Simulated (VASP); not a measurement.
Data:

```xyz
3
Lattice="1.5627 -2.7068 0.0000 1.5627 2.7068 0.0000 0.0000 0.0000 3.4484" Properties=species:S:1:pos:R:3 pbc="T T T"
Hf     0.0000     0.0000     0.0000
B      1.5627     0.9023     1.7242
B      1.5627    -0.9023     1.7242
```

Calculation: PBEsol GGA, VASP's PBE PAW potentials (set 64) (plane waves; VASP). Run with 620 eV cut-off, 11×11×9 Γ-centred mesh, first-order Methfessel-Paxton smearing of 0.10 eV, potentials Hf_pv B.

### Question
The ions, cell shape and volume at an external pressure of 5.0 GPa are relaxed. Which structure does the run end with?

### Answer

```xyz
3
Lattice="1.5536 -2.6909 0.0000 1.5536 2.6909 0.0000 0.0000 0.0000 3.4286" Properties=species:S:1:pos:R:3 pbc="T T T"
Hf     0.0000     0.0000     3.4286
B      1.5536     0.8970     1.7143
B      1.5536    -0.8970     1.7143
```
Space group P6/mmm (191), at a tolerance of 0.03 Å.

### Question
How do energy and volume change from the first to the last step?

### Answer
The energy (σ→0) changes by +2.6 meV/atom and the volume by -1.7 %, in 3 ionic steps.

The compound is HfB2 in the AlB2 type structure. This run relaxes it under an external pressure of 5 GPa. Symmetry was kept, so distortions that lower it aren't found.
